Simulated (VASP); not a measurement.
Input:

```yaml
crystal:
  lattice:
    - [2.44700, 0.00000, 0.00000]
    - [-1.22350, 2.11916, 0.00000]
    - [0.00000, 0.00000, 19.99633]
  atoms:
    - { symbol: C, position: [0.66667, 0.33333, 0.00000] }
    - { symbol: C, position: [0.33333, 0.66667, 0.00000] }
```

These are LDA (Ceperley-Alder, Perdew-Zunger), VASP's LDA PAW potentials (set 64) (plane waves; VASP) values and carry that method's errors. Settings: 650 eV cut-off, 11×11×2 Γ-centred mesh, Gaussian smearing of 0.050 eV, potentials C.

The cell holds one graphene sheet and a wide vacuum, so the stiffness in GPa refers to the whole cell and falls as the vacuum grows. Multiplying the in-plane constants by the cell height gives the sheet's own stiffness per length. The near-zero out-of-plane constants reflect the vacuum.

Give the elastic stiffness tensor with the ions relaxed (GPa, in the frame of the cell).

|  | xx | yy | zz | yz | xz | xy |
|---|---|---|---|---|---|---|
| xx | 182 | 34.0 | -0.1 | 0.0 | 0.0 | 0.0 |
| yy | 34.0 | 182 | -0.1 | 0.0 | 0.0 | 0.0 |
| zz | -0.1 | -0.1 | 0.0 | 0.0 | 0.0 | 0.0 |
| yz | 0.0 | 0.0 | 0.0 | 0.1 | 0.0 | 0.0 |
| xz | 0.0 | 0.0 | 0.0 | 0.0 | 0.1 | 0.0 |
| xy | 0.0 | 0.0 | 0.0 | 0.0 | 0.0 | 74.1 |

Bulk averages such as the Hill moduli have no meaning for a sheet with vacuum.
